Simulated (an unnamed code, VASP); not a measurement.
# Cross-check of Mo2C between VASP and the unnamed code, part 2 of 2

Aim: how closely do two programs agree when they are given the same cell, functional and k mesh? The cell is taken from a series of runs on this material, whose earlier steps may have relaxed, scaled, displaced or heated it; both programs get it as it stands.

VASP 6.6.1 and the unnamed code.

So far: Starting point; VASP: zone-centre phonons, PBEsol.

## 3. The unnamed code: zone-centre phonons, PBEsol

Level of this step: the unnamed code beside VASP: Kohn-Sham DFT, plane waves, PBEsol (unnamed code).

The unnamed code runs on its PAW soft_1 files.

The same cell, functional, mesh and smearing now go to the unnamed code, which takes its cutoff from its data sets.

The input, input.yaml:

```yaml
crystal:
  lattice:
    - [3.0486958949, 0.0, 0.0]
    - [-1.5243479474, 2.5633476634, 0.0]
    - [0.0, 0.0, 28.6]
  atoms:
    - { symbol: C, position: [0.0, 0.0, 0.3496503497] }
    - { symbol: Mo, position: [0.3330056021, 0.6660112042, 0.3892134346] }
    - { symbol: Mo, position: [0.6669943979, 0.3339887958, 0.3100872648] }
  periodic: [true, true, false]
kpoints:
  mp_grid: { grid: [18, 18, 1] }
hamiltonian:
  xc: pbesol
  pseudopotentials: { kind: paw, paw: { folder: soft_1 }, xc_functional: pbe }
scf:
  occupations: { method: methfessel_paxton, width: 0.2 }
output:
  eigenvalues: true
phonons:
  method: dfpt
```

The run is started by

```console
dft run input.yaml --threads 4 --pin off --max-ram 16384MiB --backend cpu --events-out ev --progress --plain --runs-dir out
```

Numbers of over 12 decimals in the logs are rounded to 6 here.

What it wrote:

```text
Warning: crystal.symmetry: narrowed to the stabiliser of the run's FFT grids — unitary ops 4 → 2. A phonons.method: dfpt run fills in the rows of the dynamical matrix that it does not solve by its symmetry operations, which is exact only for operations that map its FFT grids onto themselves: filled in by any other, the frequencies could depend on the order in which like atoms are typed, or, by more than the grids' own error, on where the crystal sits among the grids' points. Excluded: 2 operations. The run can therefore solve more perturbations, solve them on more k-points, or both, and cost more. [rest of the remark cut]
Engine: dft, aarch64-unknown-linux-gnu
Pseudopotentials: kind: paw
Pseudopotential: C, paw, valence charge 4, recommended cutoff 420 eV (normal), soft_1/C.paw
Pseudopotential: Mo, paw, valence charge 14, recommended cutoff 420 eV (normal), soft_1/Mo.paw
Functional definition: PBEsol
  exchange = pbesol_x
  correlation = pbesol_c
Crystal: 3 atoms, lattice volume = 223.505 Å³
Basis set: ecut = 420 eV, 4275 PW (Γ), exchange–correlation on 48×48×384 points (8 copies of the dense FFT grid, shifted against one another)
Bands: 20, of which v1, the nominal top of the filled ones, is band 16 counted from 1 (15 counted from 0)
Symmetry: 4 space group operations
k-points: 91 of 324 (irreducible under 2 space group operations, time reversal used)
Non-local potential: C, projectors of the file, l = 0: 2, l = 1: 2, l = 2: 1
Non-local potential: Mo, projectors of the file, l = 0: 3, l = 1: 2, l = 2: 2, l = 3: 1
PAW form: soft (Blöchl's): semilocal exchange-correlation on the pseudo side does not see the compensation charge
PAW frozen core: C, regenerated for the run's functional, and the local potential with it (the file was generated under x = pbe(κ = 0.804, μ = 0.219515), c = pbe(β = 0.066725))
PAW frozen core: Mo, regenerated for the run's functional, and the local potential with it (the file was generated under x = pbe(κ = 0.804, μ = 0.219515), c = pbe(β = 0.066725))
PAW one-centre angular grid: C, 110 points (default); XC on 64 Gauss nodes
PAW one-centre angular grid: Mo, 590 points (default); XC on 64 Gauss nodes
Initial density: superposition of atomic densities (neutral atoms: chi_scale 0, normalization atom)
Initial wavefunctions: pseudopotential atomic-orbital guess
Functional: x = pbesol(κ = 0.804, μ = 0.123457), c = pbesol(β = 0.046)
SCF iter   1: F=—  HF=-10044.291164 eV  |F-HF|=—  |Δ(HF+E_count)|=         —  Δρ=7.08e-2  dr2=2.23e1  ethr=3.10e-3  ⟨swp⟩=11.9  Hψ=33235  notcnv=0
automatic band count: the SCF goes on with 24 bands, as 20 were too few: they end inside the smearing window of the response
preconditioner: auto → LDOS  [metal: Δε(μ)=0.005 eV  Ē_g=9.200 eV  σ=0.200 eV  W_gap=0.02  n_scr=16 (ndim 8)  ℏωp=9.9 eV  f_vac=0.750  D(μ)=3.66/eV (n_scr^D=14)  β→1.0]
SCF iter   2: F=—  HF=-10039.564982 eV  |F-HF|=—  |Δ(HF+E_count)|=    4.73e0  S|Δr|=    0.00e0  Δρ=2.95e-2  dr2=2.06e0  ethr=3.10e-3  ⟨swp⟩=5.2  Hψ=7520  notcnv=0  defer=205
SCF iter   3: F=—  HF=-10039.177372 eV  |F-HF|=—  |Δ(HF+E_count)|=   3.88e-1  S|Δr|=    0.00e0  Δρ=8.45e-3  dr2=2.81e-1  ethr=3.10e-3  ⟨swp⟩=4.2  Hψ=6490  notcnv=0  defer=190
SCF iter   4: F=—  HF=-10039.100678 eV  |F-HF|=—  |Δ(HF+E_count)|=   7.67e-2  S|Δr|=    0.00e0  Δρ=2.01e-3  dr2=1.01e-2  ethr=8.78e-4  ⟨swp⟩=3.7  Hψ=5467  notcnv=0  defer=189
SCF iter   5: F=—  HF=-10039.100127 eV  |F-HF|=—  |Δ(HF+E_count)|=   5.52e-4  S|Δr|=    0.00e0  Δρ=4.26e-4  dr2=6.30e-4  ethr=3.17e-5  ⟨swp⟩=3.8  Hψ=4679  notcnv=0  defer=189
SCF iter   6: F=—  HF=-10039.100298 eV  |F-HF|=—  |Δ(HF+E_count)|=   1.71e-4  S|Δr|=    0.00e0  Δρ=1.09e-4  dr2=5.82e-5  ethr=1.97e-6  ⟨swp⟩=3.2  Hψ=3715  notcnv=0  defer=189
SCF iter   7: F=—  HF=-10039.100315 eV  |F-HF|=—  |Δ(HF+E_count)|=   1.73e-5  S|Δr|=    0.00e0  Δρ=2.87e-5  dr2=6.44e-6  ethr=1.82e-7  ⟨swp⟩=3.3  Hψ=3732  notcnv=0  defer=189
SCF iter   8: F=—  HF=-10039.100318 eV  |F-HF|=—  |Δ(HF+E_count)|=   3.13e-6  S|Δr|=    0.00e0  Δρ=1.35e-5  dr2=6.46e-7  ethr=2.01e-8  ⟨swp⟩=3.8  Hψ=4212  notcnv=0  defer=189
SCF iter   9: F=—  HF=-10039.100455 eV  |F-HF|=—  |Δ(HF+E_count)|=   1.37e-4  S|Δr|=    0.00e0  Δρ=3.78e-6  dr2=4.07e-8  ethr=2.02e-9  ⟨swp⟩=4.0  Hψ=4855  notcnv=0  defer=189
SCF iter  10: F=—  HF=-10039.100455 eV  |F-HF|=—  |Δ(HF+E_count)|=   4.26e-8  S|Δr|=    0.00e0  Δρ=8.24e-7  dr2=1.34e-9  ethr=1.27e-10  ⟨swp⟩=3.9  Hψ=4854  notcnv=0  defer=189
SCF iter  11: F=—  HF=-10039.100455 eV  |F-HF|=—  |Δ(HF+E_count)|=   7.29e-9  S|Δr|=    0.00e0  Δρ=2.85e-7  dr2=1.58e-10  ethr=4.19e-12  ⟨swp⟩=3.7  Hψ=4898  notcnv=0  defer=189
SCF iter  12: F=—  HF=-10039.100455 eV  |F-HF|=—  |Δ(HF+E_count)|=   1.14e-9  S|Δr|=    0.00e0  Δρ=4.83e-8  dr2=1.25e-11  ethr=1.00e-12  ⟨swp⟩=3.6  Hψ=4074  notcnv=0  defer=189
SCF iter  13: F=-10039.100455 eV  HF=-10039.100455 eV  |F-HF|=3.46e-11  |Δ(HF+E_count)|=  2.18e-10  S|Δr|=    0.00e0  Δρ=1.50e-8  dr2=5.79e-13  ethr=1.00e-12  ⟨swp⟩=24.9  Hψ=20681  notcnv=0
SCF 1 converged in 13 iterations: F = -10039.100455 eV  dr2 = 5.79e-13
  greatest PAW one-centre occupation: 0.999 electrons in one spin orbital (limit 2), on the Mo atom at site 2 (counted from 0), in its partial waves of l = 0
DFPT response loops at Γ: preconditioner auto → none (partly filled bands, converged f_vac=0.755); β = 0.50; Broyden in place of MSR1
SCF converged after 13 iterations
Stability not checked: this state was not tested for a lower state beside it, because cold or Methfessel-Paxton smearing, or corrected tetrahedra, fill the levels in a way that the test cannot read (fill_not_monotonic; see scf.lower_state_search)
Free energy (F): -10039.100455 eV
Harris-Foulkes:  -10039.100455 eV  (|F-HF|=3.46e-11)
Internal energy: -10039.098461 eV  (E = F + TS)
E sigma→0 (E₀):  -10039.099957 eV
Entropy (-TS):   -0.001994 eV (-0.665 meV/atom)
Fermi energy:    -4.880988 eV
Step filling:    the computed levels leave a gap of 0.0011 eV = 0.0 smearing widths at the electron count; against every level under it full and every level over it empty, smearing changes F+E_penalty+E_count by +1.115 meV and its σ→0 estimate by +1.614 meV
--- Per-component energies (eV) ---
  E_band       = -898.004677
  E_kinetic    = 930.216096
  E_local      = -70771.779349  (includes V_loc(G=0)·N_el)
  E_nonlocal   = 325.324013
  E_hartree    = 34720.706148
  E_xc         = -395.330748
  E_vxc        = -493.826591  (∫ρ·V_xc dr)
  E_paw        = -6404.714017  (= ΣΔE_a)
  E_vpaw       = -329.351335  (= ΣTr[D̂ρ^β])
  E_aug_tail   = 0.000121  (compensation charges beyond the density's cutoff)
  E_ewald      = 31556.039574
  E_core_change = 0.439700  (= ΣΔE_core)
  E_smearing   = -0.001994  (= −TS)
  E_closure    = 0.000000  (closes the sum)
  Σ components = -10039.100455   (vs F -10039.100455, Δ=0.00e0)
--- Band table (eV; the first three rows and the last of 91) ---
  k-point 0: bands = [... 12 lower, -6.7039, -6.6435, -6.2365, -5.6539, -5.6081, -4.8552, -4.7112, -3.6298, ... 4 higher]
  k-point 1: bands = [... 12 lower, -6.6938, -6.5756, -6.4431, -5.6470, -5.5396, -4.8939, -4.7722, -3.5606, ... 4 higher]
  k-point 2: bands = [... 12 lower, -6.8625, -6.6448, -6.3803, -5.8976, -5.3839, -4.9390, -4.7034, -3.4105, ... 4 higher]
  k-point 90: bands = [... 12 lower, -7.6799, -6.9169, -6.2334, -5.0956, -4.1579, -3.2733, -2.7044, -2.4763, ... 4 higher]
  ° read free of the cell's end (the report's vacuum.weakly_bound_levels)
--- Phonons (Γ-DFPT): 9 representative perturbations + reference, on 91 of 324 k-points (Σ response iterations 46) ---
  ASR residual: 4.353e-5 → 0.000e0 eV/Å²; symmetrization residual: 1.024e-5 eV/Å²
  The last average, over the group as it would stand without the narrowing to the FFT grids, took up to 3.594e-6 eV/Å² of the zone centre's force constants
  ASR residual per site (eV/Å²): 3.46e-5 4.35e-5 4.15e-5
  Γ frequencies (cm⁻¹): 0.00 0.00 0.00 153.91 177.65 246.31 616.87 632.09 685.68
  non-analytic LO–TO correction: not included (Born effective charges unavailable; polar crystals: no LO–TO splitting at Γ)
```

The job ended after 1.9 min (4 threads of Arm Neoverse V2, shared host; peak memory 1.6 GiB).

The column dr2 measures how far the density is from self-consistency, as an energy; F and HF (Harris–Foulkes) agree once it is small.

## 4. Comparison

Known differences besides the potentials themselves: the unnamed code cuts the interaction across the vacuum, VASP repeats the sheet without a dipole correction; the cutoff is 420 eV in the unnamed code and 600 eV in VASP; the unnamed code makes its cores anew for this functional, VASP keeps those of its PBE data sets. Total energies have different zeros and are not compared.

Compared:

```tsv
quantity	unnamed code	VASP	difference
optical mode 1 (cm⁻¹)	153.9	153.9	-0.01 %
optical mode 2 (cm⁻¹)	177.7	178.0	-0.22 %
optical mode 3 (cm⁻¹)	246.3	247.5	-0.46 %
optical mode 4 (cm⁻¹)	616.9	617.2	-0.06 %
optical mode 5 (cm⁻¹)	632.1	632.6	-0.08 %
optical mode 6 (cm⁻¹)	685.7	686.5	-0.11 %
```

Modes are paired by rising frequency, not by their patterns, so a pair may set unlike modes beside each other; they are those without the splitting of longitudinal modes. Where the cell holds vacuum, a pressure given here is an average over it and none of the material.

## 5. Results

```yaml
r_m_s_difference_of_the_optical_zone_centre_modes_each_program_s_sorted_by_frequency_zone_centre_phonons_pbesol: 0.64 cm⁻¹
```

The r.m.s. difference of the optical zone-centre modes, each program's sorted by frequency is 0.64 cm⁻¹ (zone-centre phonons, PBEsol). How closely two codes agree says nothing of how well the functional describes the real material.

[Lines on the potential files, build, host, timing and source positions are cut from VASP's logs without a mark.]

[Logs are printed without paths, hosts, clocks, repeated set-up lines and the standing remarks that a program may print on its own settings, such as how far it seeks lower states.]

[Hosts, paths, dates, database ids (printed as entryN), source tags and the programs' standing remarks are cut or masked in the printed files.]

[VASP runs that did not converge can be left out without a line of their own.]
